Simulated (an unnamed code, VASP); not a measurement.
Two plane-wave programs on Zn2N2O

```
N Zn O
1.0
    -2.72972    2.73086    3.37553
     2.76074   -2.80712    3.46225
     2.75891    2.83631   -3.43718
N Zn O
4 4 2
Direct
  0.33993 0.83545 0.16349
  0.89460 0.70819 0.55149
  0.68023 0.14463 0.84349
  0.15636 0.35009 0.50764
  0.90010 0.39804 0.27394
  0.40794 0.13669 0.50488
  0.14941 0.65684 0.78375
  0.61499 0.86815 0.49288
  0.24496 0.25099 0.99335
  0.75771 0.76357 0.00046
```

The cell was built by a generator and needn't be a form met in nature.

Alike in both runs: task single point; functional LDA; k mesh 4 × 4 × 5; occupations methfessel-paxton of order 1, width 0.2768 eV; no spin polarisation.

|  | VASP | unnamed code |
| --- | --- | --- |
| version | VASP 6.6.1 | unnamed code |
| potentials or method | VASP PAW LDA potentials, release 64 (N, Zn, O) | PAW plane waves |
| plane-wave cutoff (eV) | 520 | 420 |
| valence electrons in the cell | 80 | 80 |

VASP gave:

| Item | Value |
| --- | --- |
| rms of the force components (eV/Å) | 6.610 |

Problem. What did the unnamed code give for the same quantities?

Solution. rms of the force components (eV/Å): 6.272.

Atom by atom the forces differ by 0.341 eV/Å (rms over components).

Caveats: the k mesh is coarse (spacing up to 0.37 Å⁻¹), so the values aren't converged; forces of over 1 eV/Å show positions far from the minimum, so gaps and moduli don't describe the material at rest.
